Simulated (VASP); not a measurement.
# RbAcTe2 (R-3m) in VASP: a series of runs

Runs on RbAcTe2. Level: PBEsol. Tasks: single point, relaxation of shape and atoms at fixed volume.

Everything below comes from runs of VASP 6.6.1. Logs are shortened: lines on timing, memory, paths and dates and some standing lists are left out, and cuts for length are marked.

**1. The cell of the first run**

The structure is trigonal, space group R-3m (No. 166). The conventional cell has a = 4.804 Å, b = 4.804 Å, c = 25.237 Å, α = 90.00°, β = 90.00°, γ = 120.00°. Rb (site symmetry -3m) has 6 Te at 3.67 Å and 6 Rb at 4.80 Å and 6 Ac at 5.04 Å within 5.1 Å. Ac (site symmetry -3m) has 6 Te at 3.31 Å within 4.4 Å. Within 4.6 Å of Te (site symmetry 3m) lie 3 Ac at 3.31 Å and 3 Rb at 3.67 Å and 3 Te at 4.56 Å.

**2. Single point, PBEsol**

The input, INCAR:

```
PREC = Accurate
ENCUT = 520
EDIFF = 1E-7
ISMEAR = 0
SIGMA = 0.05
LREAL = False
LASPH = True
NELM = 100
ALGO = Normal
ISIF = 2
LWAVE = False
LCHARG = False
GGA = PS
NBANDS = 24
```

The input, KPOINTS:

```
regular mesh
0
Gamma
  6 6 6
```

The input, POSCAR:

```
RbAcTe2
1.0
    2.4019765532      1.3867818096      8.4124414387
   -2.4019765532      1.3867818096      8.4124414387
    0.0000000000     -2.7735636192      8.4124414387
Rb Ac Te
1 1 2
Direct
    0.5000000000      0.5000000000      0.5000000000
    0.0000000000      0.0000000000      0.0000000000
    0.2616174496      0.2616174496      0.2616174496
    0.7383825504      0.7383825504      0.7383825504
```

Potentials or basis: VASP PAW PBE potentials, release 64 (Rb_sv, Ac, Te).

On the command line:

```bash
cat potpaw_PBE.64/Rb_sv/POTCAR potpaw_PBE.64/Ac/POTCAR potpaw_PBE.64/Te/POTCAR > POTCAR
mpirun -np 1 vasp_std > vasp.out
```

OUTCAR:

```text
PREC = Accurate
   ENCUT = 520
   EDIFF = 1E-7
   ISMEAR = 0
   LREAL = False
   LASPH = True
   NELM = 100
   ISIF = 2
   GGA = PS

 ion  position               nearest neighbor table
   1  0.500  0.500  0.500-   3 3.67   3 3.67   4 3.67   4 3.67   3 3.67   4 3.67
   2  0.000  0.000  0.000-   4 3.31   4 3.31   3 3.31   3 3.31   4 3.31   3 3.31
   3  0.262  0.262  0.262-   2 3.31   2 3.31   2 3.31   1 3.67   1 3.67   1 3.67
   4  0.738  0.738  0.738-   2 3.31   2 3.31   2 3.31   1 3.67   1 3.67   1 3.67

  LATTYP: Found a trigonal (rhomboedric) cell.
 ALAT       =     8.8578680341
 COS(alpha) =     0.8529350731

  Lattice vectors:

 A1 = (   2.4019765532,   1.3867818096,   8.4124414387)
 A2 = (  -2.4019765532,   1.3867818096,   8.4124414387)
 A3 = (   0.0000000000,  -2.7735636192,   8.4124414387)

Analysis of symmetry for initial positions (statically):
=====================================================================
 Subroutine PRICEL returns:
 Original cell was already a primitive cell.

 Routine SETGRP: Setting up the symmetry group for a
 trigonal (rhombohedral) supercell.

 Subroutine GETGRP returns: Found 12 space group operations
 (whereof 12 operations were pure point group operations)
 out of a pool of 12 trial point group operations.

The static configuration has the point symmetry D_3d.

Analysis of symmetry for dynamics (positions and initial velocities):
=====================================================================
 Subroutine PRICEL returns:
 Original cell was already a primitive cell.

 Routine SETGRP: Setting up the symmetry group for a
 trigonal (rhombohedral) supercell.

 Subroutine GETGRP returns: Found 12 space group operations
 (whereof 12 operations were pure point group operations)
 out of a pool of 12 trial point group operations.

The dynamic configuration has the point symmetry D_3d.

 Subroutine INISYM returns: Found 12 space group operations
 (whereof 12 operations are pure point group operations),
 and found     1 'primitive' translations

----------------------------------------------------------------------------------------

                                     Primitive cell

  volume of cell :     168.1319

  direct lattice vectors                    reciprocal lattice vectors
     2.401976553  1.386781810  8.412441439     0.208161899  0.120182328  0.039623852
    -2.401976553  1.386781810  8.412441439    -0.208161899  0.120182328  0.039623852
     0.000000000 -2.773563619  8.412441439     0.000000000 -0.240364657  0.039623852
[... 89 lines left out ...]
   LREAL  =      F    real-space projection
   EDIFFG = 0.1E-05   stopping-criterion for IOM
   NSW    =      0    number of steps for IOM
   IBRION =     -1    ionic relax: 0-MD 1-quasi-New 2-CG
   NFREE  =      0    steps in history (QN), initial steepest desc. (CG)
   ISIF   =      2    stress and relaxation
   ISYM   =      2    0-nonsym 1-usesym 2-fastsym
   POTIM  = 0.5000    time-step for ionic-motion
   TEBEG  =    0.0;   TEEND  =   0.0 temperature during run
   PSTRESS=    0.0 pullay stress
   NELECT =      32.0000    total number of electrons
   NUPDOWN=      -1.0000    fix difference up-down
   EMIN   =  10.00;   EMAX   =-10.00  energy-range for DOS
   EFERMI =   0.00;   METHOD = LEGACY
   ISMEAR =     0;   SIGMA  =   0.05  broadening in eV -4-tet -1-fermi 0-gaus
   EFERMI_NEDOS =   21; number of points for ismear=-14 and -15
   IALGO  =     38    algorithm
   IMIX   =      4    mixing-type and parameters
     AMIX     =   0.40;   BMIX     =  1.00
     AMIX_MAG =   1.60;   BMIX_MAG =  1.00
  volume/ion in A,a.u.               =      42.03       283.65
  Fermi-wavevector in a.u.,A,eV,Ry     =   0.941690  1.779537 12.065382  0.886781
  Thomas-Fermi vector in A             =   2.069226
   LORBIT       =      0    0 simple, 1 ext, 2 COOP (PROOUT), +10 PAW based schemes
   GGA     = PS    functional components
   LHFCALC =     F    Hartree Fock is set to
   AEXX    =    0.0000 exact exchange contribution
   IVDW    =     0    specifies the selected vdW correction
   LEPSILON=     F    determine dielectric tensor
   LRPA    =     F    only Hartree local field effects (RPA)
 non-spin polarized calculation
 Gauss-broadening in eV      SIGMA  =   0.05
  energy-cutoff  :      520.00
  volume of cell :      168.13
 maximum number of plane-waves:      4546
 NGX is ok and might be reduce to    70
   NGX = 33   NGY = 33   NGZ = 33

 number of electron      32.0000001 magnetization

 Free energy of the ion-electron system (eV)
  ---------------------------------------------------
  ext. energy  EPLUGINS =         0.00000000
  ---------------------------------------------------
  free energy    TOTEN  =       -18.35892621 eV

  energy without entropy =      -18.35892621  energy(sigma->0) =      -18.35892621

 E-fermi :   2.9188     XC(G=0):  -8.3669

 val. band max:        2.6539098754   @ k =   0.0000   0.0000   0.0000
 cond. band min:       4.4058233590   @ k =   0.5000   0.5000  -0.0000
 fundamental gap:      1.7519134835
 Fermi energy:         2.9188412664

 k-point     1 :       0.0000    0.0000    0.0000
  band No.  band energies     occupation
      1     -31.7718      2.00000
      2     -23.3810      2.00000
      3     -11.7100      2.00000
      4     -11.4450      2.00000
      5     -11.4450      2.00000
      6      -7.6940      2.00000
[... 637 lines left out ...]
     23       8.0868      0.00000
     24       8.3913      0.00000

 [... further k-points ...]

------------------------ aborting loop because EDIFF is reached ----------------------------------------

  FORCE on cell =-STRESS in cart. coord.  units (eV):
  Direction    XX          YY          ZZ          XY          YZ          ZX
  --------------------------------------------------------------------------------------
  -------------------------------------------------------------------------------------
  Total        0.0484639      0.0484639      0.0405271     -0.0000000      0.0000000      0.0000000
  in kB        0.4618261      0.4618261      0.3861947     -0.0000000      0.0000000      0.0000000
  external PRESSURE =       0.4366156 kB  Pullay stress =       0.0000000 kB

 VOLUME and BASIS-vectors are now :
 -----------------------------------------------------------------------------
  energy-cutoff  :      520.00
  volume of cell :      168.13
      direct lattice vectors                 reciprocal lattice vectors
     2.401976553  1.386781810  8.412441439     0.208161899  0.120182328  0.039623852
    -2.401976553  1.386781810  8.412441439    -0.208161899  0.120182328  0.039623852
     0.000000000 -2.773563619  8.412441439     0.000000000 -0.240364657  0.039623852

 POSITION                                       TOTAL-FORCE (eV/Angst)
 -----------------------------------------------------------------------------------
      0.00000      0.00000     12.61866         0.000000      0.000000     -0.000000
      0.00000      0.00000      0.00000         0.000000     -0.000000     -0.000000
      0.00000      0.00000      6.60252         0.000000     -0.000000      0.004633
      0.00000      0.00000     18.63480         0.000000      0.000000     -0.004633
 -----------------------------------------------------------------------------------
    total drift:                               -0.000000      0.000000     -0.000000

  FREE ENERGIE OF THE ION-ELECTRON SYSTEM (eV)
  ---------------------------------------------------
  free  energy   TOTEN  =       -18.3589262066 eV

  energy  without entropy=      -18.3589262066  energy(sigma->0) =      -18.35892621
```

stdout:

```text
POSCAR found type information on POSCAR RbAcTe
 POSCAR found :  3 types and       4 ions
 scaLAPACK will be used
 -----------------------------------------------------------------------------
|                                                                             |
|                                                                             |
|     You enforced a specific xc type in the INCAR file but a different       |
|     I HOPE YOU KNOW WHAT YOU ARE DOING!                                     |
|                                                                             |
 -----------------------------------------------------------------------------

 LDA part: xc-table for (Slater+PW92), standard interpolation
 POSCAR, INCAR and KPOINTS ok, starting setup
 FFT: planning ... GRIDC
 FFT: planning ... GRID_SOFT
 FFT: planning ... GRID
 WAVECAR not read
 entering main loop
```

Run time: 8.4 min. Hardware: 1 thread of Intel Xeon Platinum 8488C (Sapphire Rapids), shared host; peak memory 0.79 GiB.

Results:

* Free energy: -18.3589 eV
* Pressure: 0.0 GPa
* Largest force: 0.005 eV/Å
* Band gap on the k mesh: 1.75 eV (least direct gap 2.11 eV)

Forces in eV/Å, atoms in the order of the input:
```
Rb   0.000  0.000  0.000
Ac   0.000  0.000  0.000
Te   0.000  0.000  0.005
Te   0.000  0.000 -0.005
```

Caveat: the PAW data sets were made with another functional, which shifts forces and pressure a little; spin-orbit coupling is left out, which moves the levels of the heavy elements. A k mesh can miss the band edges.

**3. Relaxation of shape and atoms at fixed volume, PBEsol**

The input, INCAR:

```
PREC = Accurate
ENCUT = 600
EDIFF = 1E-6
ISMEAR = 0
SIGMA = 0.05
LREAL = F
LASPH = T
NELM = 100
ALGO = Normal
ISIF = 4
LWAVE = F
LCHARG = F
GGA = PS
IBRION = 2
NSW = 60
EDIFFG = -0.01
```

KPOINTS is that of step 2.

POSCAR is that of step 2.

Potentials or basis: VASP PAW PBE potentials, release 64 (Rb_sv, Ac, Te).

On the command line:

```bash
cat potpaw_PBE.64/Rb_sv/POTCAR potpaw_PBE.64/Ac/POTCAR potpaw_PBE.64/Te/POTCAR > POTCAR
mpirun -np 1 vasp_std > vasp.out
```

It took 7.9 min on 1 thread of Intel Xeon Platinum 8488C (Sapphire Rapids), shared host; peak memory 0.84 GiB.

It converged, with:

```
Free energy                  : -18.3589 eV
Pressure after relaxing      : 0.0 GPa
Largest force after relaxing : 0.005 eV/Å
Band gap on the k mesh       : 1.75 eV (least direct gap 2.11 eV)
```

Forces on the atoms (eV/Å):
```
Rb   0.000  0.000  0.000
Ac   0.000  0.000  0.000
Te   0.000  0.000  0.005
Te   0.000  0.000 -0.005
```

Final structure:
```yaml
crystal:
  lattice:
    - [2.40198, 1.38678, 8.41244]
    - [-2.40198, 1.38678, 8.41244]
    - [0.00000, -2.77356, 8.41244]
  atoms:
    - { symbol: Rb, position: [0.50000, 0.50000, 0.50000] }
    - { symbol: Ac, position: [0.00000, 0.00000, 0.00000] }
    - { symbol: Te, position: [0.26162, 0.26162, 0.26162] }
    - { symbol: Te, position: [0.73838, 0.73838, 0.73838] }
```

Levels at points of the mesh, in eV from the valence-band top:
| k point | band 12 | band 13 | band 14 | band 15 | band 16 | band 17 | band 18 | band 19 | band 20 |
| --- | --- | --- | --- | --- | --- | --- | --- | --- | --- |
| (0.00, 0.00, 0.00) | -1.26 | -1.26 | -0.22 | 0.00 | 0.00 | 2.77 | 2.88 | 2.88 | 3.01 |
| (0.50, 0.00, 0.00) | -1.33 | -1.13 | -1.09 | -0.76 | -0.46 | 2.16 | 3.65 | 4.35 | 4.66 |
| (0.50, 0.50, 0.00) | -1.16 | -1.16 | -1.15 | -0.45 | -0.36 | 1.75 | 3.92 | 4.04 | 4.58 |
| (0.50, 0.50, 0.50) | -1.20 | -1.20 | -1.05 | -0.14 | -0.14 | 2.88 | 2.95 | 2.95 | 3.62 |

Caveat: the relaxation stopped at its first step, so nothing moved; the PAW data sets were made with another functional, which shifts forces and pressure a little; spin-orbit coupling is left out, which moves the levels of the heavy elements.
